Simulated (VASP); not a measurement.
## A VASP 6.6.1 relaxation on Cu₂Te

INCAR

```
ISIF = 3
LWAVE = .FALSE.
LREAL = .FALSE.
NBANDS = 21
IBRION = 2
NSW = 40
NELM = 98
ISMEAR = -1
LASPH = .TRUE.
PREC = Accurate
EDIFF = 1E-7
LCHARG = .FALSE.
GGA = CA
EDIFFG = -5E-3
SIGMA = 0.02
ENCUT = 600
```

KPOINTS

```
KPOINTS created by Atomic Simulation Environment
0
Gamma
6 6 6
0 0 0
```

POSCAR

```
Te Cu
 1.0000000000000000
    -0.0000000000000000    3.0879294319803661    3.0879294319803661
     3.0879294319803661    0.0000000000000000    3.0879294319803661
     3.0879294319803661    3.0879294319803661    0.0000000000000000
 Te  Cu
   1   2
Cartesian
 -0.0000000000000000  0.0000000000000000 -0.0000000000000000
  1.5439647159901830  1.5439647159901830  1.5439647159901830
  4.6318941479705495  4.6318941479705495  4.6318941479705495
```

The recommended LDA PAW datasets give the neutral cell 28 valence electrons.

Command

```
mpirun -np 1 vasp_std
```

OSZICAR

```
N       E                     dE             d eps       ncg     rms          rms(c)
DAV:   1     0.186232370030E+03    0.18623E+03   -0.13190E+04   672   0.195E+03
DAV:   2    -0.129174073159E+01   -0.18752E+03   -0.17925E+03   677   0.317E+02
DAV:   3    -0.133042062340E+02   -0.12012E+02   -0.11631E+02   859   0.107E+02
DAV:   4    -0.136559041264E+02   -0.35170E+00   -0.35092E+00   911   0.162E+01
DAV:   5    -0.136686580305E+02   -0.12754E-01   -0.12753E-01   925   0.272E+00    0.120E+01
DAV:   6    -0.136196277024E+02    0.49030E-01   -0.17390E+01   780   0.965E+01    0.705E+00
DAV:   7    -0.126210325437E+02    0.99860E+00   -0.42413E+00   790   0.558E+01    0.243E+00
DAV:   8    -0.126261380895E+02   -0.51055E-02   -0.22817E-01  1068   0.768E+00    0.102E+00
DAV:   9    -0.126145682109E+02    0.11570E-01   -0.38946E-02   856   0.480E+00    0.303E-01
DAV:  10    -0.126147444782E+02   -0.17627E-03   -0.18882E-03  1083   0.777E-01    0.219E-01
...
DAV:   2    -0.129094976799E+02    0.31231E+00   -0.40904E+00   757   0.555E+01    0.223E+00
DAV:   3    -0.127512532136E+02    0.15824E+00   -0.82164E-01   747   0.240E+01    0.107E+00
DAV:   4    -0.127322871370E+02    0.18966E-01   -0.35920E-02  1014   0.378E+00    0.301E-01
DAV:   5    -0.127318809485E+02    0.40619E-03   -0.35823E-03  1002   0.985E-01    0.201E-01
DAV:   6    -0.127313613088E+02    0.51964E-03   -0.12108E-03   813   0.883E-01    0.404E-02
DAV:   7    -0.127313669723E+02   -0.56635E-05   -0.72991E-05  1043   0.134E-01    0.192E-02
DAV:   8    -0.127313647843E+02    0.21880E-05   -0.67302E-06  1033   0.462E-02    0.102E-02
DAV:   9    -0.127313647053E+02    0.78950E-07   -0.16925E-06  1017   0.323E-02    0.698E-03
DAV:  10    -0.127313647004E+02    0.48776E-08   -0.29859E-07   609   0.554E-03
   3 F= -.12731365E+02 E0= -.12730949E+02  d E =-.116875E+00
```

From OUTCAR

```
k-points           NKPTS =     16   k-points in BZ     NKDIM =     16   number of bands    NBANDS=     21

   NELECT =      28.0000    total number of electrons

   dimension x,y,z NGX =    36 NGY =   36 NGZ =   36
   dimension x,y,z NGXF=    72 NGYF=   72 NGZF=   72

  energy-cutoff  :      600.00
  volume of cell :       53.79
      direct lattice vectors                 reciprocal lattice vectors
     0.000000000  2.996076553  2.996076553    -0.166884921  0.166884921  0.166884921
     2.996076553  0.000000000  2.996076553     0.166884921 -0.166884921  0.166884921
     2.996076553  2.996076553 -0.000000000     0.166884921  0.166884921 -0.166884921

 k-points in reciprocal lattice and weights: KPOINTS created by Atomic Simulation Env
   0.00000000  0.00000000  0.00000000       0.005
   0.16666667  0.00000000  0.00000000       0.037
   0.33333333  0.00000000  0.00000000       0.037
   0.50000000  0.00000000  0.00000000       0.019
   0.16666667  0.16666667  0.00000000       0.028
   0.33333333  0.16666667  0.00000000       0.111
   0.50000000  0.16666667  0.00000000       0.111
  -0.33333333  0.16666667  0.00000000       0.111
   ...

 E-fermi :   8.1851

 k-point     1 :       0.0000    0.0000    0.0000
  band No.  band energies     occupation
      1      -6.0645      2.00000
      2       2.6736      2.00000
      3       2.6736      2.00000
      4       2.6736      2.00000
      5       3.9207      2.00000
      6       3.9207      2.00000
      7       4.9424      2.00000
      8       4.9424      2.00000
      9       4.9424      2.00000
     10       5.2974      2.00000
     11       5.2974      2.00000
     12       8.1415      1.79742
     13       8.2332      0.16541
     14       8.2332      0.16541
     15       8.2332      0.16541
     16      10.2404      0.00000
     17      10.2404      0.00000
     18      10.2404      0.00000
     19      12.5609      0.00000
     20      15.7769      0.00000
     21      15.7769      0.00000

 k-point     2 :       0.1667    0.0000    0.0000
  band No.  band energies     occupation
      1      -5.8443      2.00000
      2       2.2340      2.00000
      3       2.7232      2.00000
      4       2.7232      2.00000
      5       3.9873      2.00000
      6       3.9873      2.00000
      7       4.8385      2.00000
      8       4.8798      2.00000
      9       4.8798      2.00000
     10       5.1637      2.00000
     11       5.1637      2.00000
     12       6.3715      2.00000
     13       7.8062      2.00000
     14       7.8062      2.00000
     15       8.6676      0.00000
     16      10.9145      0.00000
     17      10.9145      0.00000
     18      11.0766      0.00000
     19      13.9093      0.00000
     20      14.7979      0.00000
     21      14.7979      0.00000

 ...

  Total       -0.0148585     -0.0148585     -0.0148585      0.0000000     -0.0000000     -0.0000000
  in kB       -0.4425864     -0.4425864     -0.4425864      0.0000000     -0.0000000     -0.0000000
  external PRESSURE =      -0.4425864 kB  Pullay stress =       0.0000000 kB

 POSITION                                       TOTAL-FORCE (eV/Angst)
 -----------------------------------------------------------------------------------
      0.00000      0.00000      0.00000        -0.000000     -0.000000     -0.000000
      1.49804      1.49804      1.49804         0.000000      0.000000     -0.000000
      4.49411      4.49411      4.49411        -0.000000     -0.000000      0.000000
 -----------------------------------------------------------------------------------
    total drift:                                0.000000      0.000000      0.000000

  FREE ENERGIE OF THE ION-ELECTRON SYSTEM (eV)
  ---------------------------------------------------
  free  energy   TOTEN  =       -12.7313647004 eV

  energy  without entropy=      -12.7305334384  energy(sigma->0) =      -12.73094907
```

```tsv
ionic step	ΔE (meV/atom)	volume (Å³)	largest force (eV/Å)	pressure (GPa)	electronic steps
1	0.0	58.89	0.000	-6.75	15
2	-33.7	52.12	0.000	3.12	16
3	-39.0	53.79	0.000	-0.04	10
```

It converged. Results: relaxed cell vector lengths 4.237, 4.237, 4.237 Å; relaxed cell volume 53.79 Å³.

On sound settings the LDA relaxation ends at 53.79 Å³.

The run took about 96 s on one core of a shared host (Intel Xeon Platinum 8488C) and held 0.19 GiB at most.
